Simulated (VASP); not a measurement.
Output of a VASP run:

**OSZICAR**
```
       N       E                     dE             d eps       ncg     rms          rms(c)
DAV:   1     0.206686262287E+03    0.20669E+03   -0.12477E+04   859   0.164E+03
DAV:   2     0.104646515919E+02   -0.19622E+03   -0.19317E+03   972   0.383E+02
DAV:   3    -0.121678474373E+02   -0.22632E+02   -0.22388E+02  1071   0.127E+02
DAV:   4    -0.129290790158E+02   -0.76123E+00   -0.76042E+00  1137   0.251E+01
DAV:   5    -0.129510856889E+02   -0.22007E-01   -0.22005E-01  1320   0.405E+00    0.842E+00
DAV:   6    -0.124522479187E+02    0.49884E+00   -0.12802E+00  1278   0.124E+01    0.626E+00
DAV:   7    -0.124387892356E+02    0.13459E-01   -0.32814E-01  1146   0.402E+00    0.191E+00
DAV:   8    -0.124386580740E+02    0.13116E-03   -0.35494E-02  1189   0.203E+00    0.602E-01
DAV:   9    -0.124395201214E+02   -0.86205E-03   -0.32092E-03  1149   0.479E-01    0.157E-01
DAV:  10    -0.124395415790E+02   -0.21458E-04   -0.35484E-04  1319   0.171E-01    0.875E-02
DAV:  11    -0.124396501638E+02   -0.10858E-03   -0.21349E-04  1068   0.951E-02    0.291E-02
DAV:  12    -0.124396480375E+02    0.21263E-05   -0.60740E-06  1203   0.186E-02    0.231E-02
DAV:  13    -0.124396510336E+02   -0.29961E-05   -0.11514E-05  1105   0.247E-02    0.673E-03
DAV:  14    -0.124396510394E+02   -0.58039E-08   -0.37578E-07  1157   0.429E-03
   1 F= -.12439651E+02 E0= -.12439651E+02  d E =0.000000E+00
```

**OUTCAR**
```
------------------------ aborting loop because EDIFF is reached ----------------------------------------
  FORCE on cell =-STRESS in cart. coord.  units (eV):
  Direction    XX          YY          ZZ          XY          YZ          ZX
  --------------------------------------------------------------------------------------
  Total       -0.0688925     -0.0688925     -0.0269013     -0.0000000     -0.0000000     -0.0000000
  in kB       -1.1683655     -1.1683657     -0.4562262     -0.0000000     -0.0000000     -0.0000000
  external PRESSURE =      -0.9309858 kB  Pullay stress =       0.0000000 kB
  volume of cell :       94.47
      direct lattice vectors                 reciprocal lattice vectors
     1.864795385 -3.229920644  0.000000000     0.268125932 -0.154802565  0.000000000
     1.864795385  3.229920644  0.000000000     0.268125932  0.154802565  0.000000000
     0.000000000  0.000000000  7.842427315     0.000000000  0.000000000  0.127511542
  FREE ENERGIE OF THE ION-ELECTRON SYSTEM (eV)
  ---------------------------------------------------
  free  energy   TOTEN  =       -12.4396510394 eV

  energy  without entropy=      -12.4396510394  energy(sigma->0) =      -12.43965104

 total charge

# of ion       s       p       d       tot
------------------------------------------
    1        1.020   0.984  10.120  12.124
    2        1.365   2.332   0.000   3.697
    3        1.365   2.332   0.000   3.697
--------------------------------------------------
tot          3.751   5.647  10.120  19.518

 Electric field gradients after diagonalization (V/A^2)
 (convention: |V_zz| > |V_xx| > |V_yy|)
----------------------------------------------------------------------
 ion       V_xx      V_yy      V_zz     asymmetry (V_yy - V_xx)/ V_zz
----------------------------------------------------------------------
   1      -5.134    -5.129    10.263       0.000
   2      26.413    26.413   -52.825       0.000
   3      26.413    26.413   -52.825       0.000
```
(Selected blocks of OUTCAR.)

**POSCAR**
```
SnS2
1
    1.8647953850    -3.2299206441     0.0000000000
    1.8647953850     3.2299206441     0.0000000000
    0.0000000000     0.0000000000     7.8424273154
Sn S
1 2
Direct
  0.0000000000   0.0000000000   0.0000000000
  0.3333330000   0.6666670000   0.1886712730
  0.6666670000   0.3333330000   0.8113287270
```

### Question
Reconstruct the remaining input files.

### Answer
One answer among several that fit: the input of the run itself, revPBE GGA, plane waves, VASP's PBE PAW potentials (set 64).

INCAR:
```
! general
SYSTEM   =  SnS2
PREC     =  Accurate
ENCUT    =  520
LREAL    =  .FALSE.   ! projection in real space or not
LASPH    =  .TRUE.   ! aspherical one-centre terms

! electronic loop
EDIFF    =  1E-7   ! SCF stop (eV)
NELM     =  100   ! most electronic steps
ALGO     =  Normal
LMAXMIX  =  4

! smearing
ISMEAR   =  -5   ! tetrahedra, Bloechl

! functional
GGA      =  RE   ! revPBE

! ions
ISIF     =  2   ! forces and stress, cell fixed

! output
LWAVE    =  .FALSE.
LCHARG   =  .TRUE.
LORBIT   =  11   ! lm-projected
NEDOS    =  601   ! DOS grid

! other
LEFG     =  .TRUE.
```

File KPOINTS:
```
Automatic
0
Gamma
 8 8 3
0 0 0
```

POTCAR, in this order: Sn_d S (PBE.64 set). Program: vasp_std.

Without a dispersion term in the relaxation, distances and binding between the weakly bound layers, chains or molecules are unreliable, and so is what depends on them.

The compound is SnS2 in the 1T layered structure. It was relaxed first, which changed the volume by +39 %.
